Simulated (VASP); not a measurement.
A run of VASP 6.6.1 is set up as follows.

File POSCAR:

```
AlOs
1.0
    0.0000000000      2.5015688092      2.5015688092
    2.5015688092      0.0000000000      2.5015688092
    2.5015688092      2.5015688092      0.0000000000
Al Os
1 1
Direct
    0.0000000000      0.0000000000      0.0000000000
    0.5000000000      0.5000000000      0.5000000000
```

File INCAR.step1:

```
SYSTEM = AlOs
PREC     = Accurate       ! precision mode
ENCUT    = 520            ! plane-wave cutoff, eV
ISMEAR   = -1             ! smearing method
SIGMA    = 0.1            ! smearing width, eV
LREAL    = .FALSE.        ! projectors in reciprocal space
LASPH    = .TRUE.         ! aspherical terms in the spheres
NELM     = 100            ! most SCF steps
NBANDS   = 12             ! bands
GGA      = PE             ! functional
ALGO     = Normal         ! electronic algorithm
EDIFF    = 1E-4           ! SCF threshold, eV
LWAVE    = .TRUE.         ! write WAVECAR
LCHARG   = .FALSE.        ! write CHGCAR
```

INCAR.step2

```
SYSTEM = AlOs
PREC     = Accurate       ! precision mode
ENCUT    = 520            ! plane-wave cutoff, eV
EDIFF    = 1E-7           ! SCF threshold, eV
ISMEAR   = -1             ! smearing method
SIGMA    = 0.1            ! smearing width, eV
LREAL    = .FALSE.        ! projectors in reciprocal space
LASPH    = .TRUE.         ! aspherical terms in the spheres
NELM     = 100            ! most SCF steps
ALGO     = Normal         ! electronic algorithm
ISIF     = 2              ! what is computed and relaxed
LWAVE    = .FALSE.        ! write WAVECAR
LCHARG   = .FALSE.        ! write CHGCAR
METAGGA  = R2SCAN         ! meta-GGA
LMIXTAU  = .TRUE.       
NBANDS   = 12             ! bands
ISTART   = 1
```

The input KPOINTS:

```
regular mesh
0
G
  7 7 7
  0 0 0
```

Potentials or basis: VASP PAW PBE potentials, release 64 (Al, Os).

Launch:

```bash
$ cat potpaw_PBE.64/Al/POTCAR potpaw_PBE.64/Os/POTCAR > POTCAR
$ cp INCAR.step1 INCAR
$ mpirun -np 1 vasp_std > vasp.out
$ cp INCAR.step2 INCAR
$ mpirun -np 1 vasp_std > vasp.out
```

(1) Estimate the pressure.

(2) Estimate the band gap on the k mesh.

## Answers

(1) 0.2 GPa.

(2) none (metal or under the smearing width).

Caveat: the PAW data sets were made with another functional, which shifts forces and pressure a little.

Cost: the r2SCAN single point behind this (2 atoms in its input) needed 38 s (wall time) on one MPI rank of Intel Xeon Platinum 8259CL (Skylake/Cascade Lake). The host was shared with other jobs, which can slow a run.
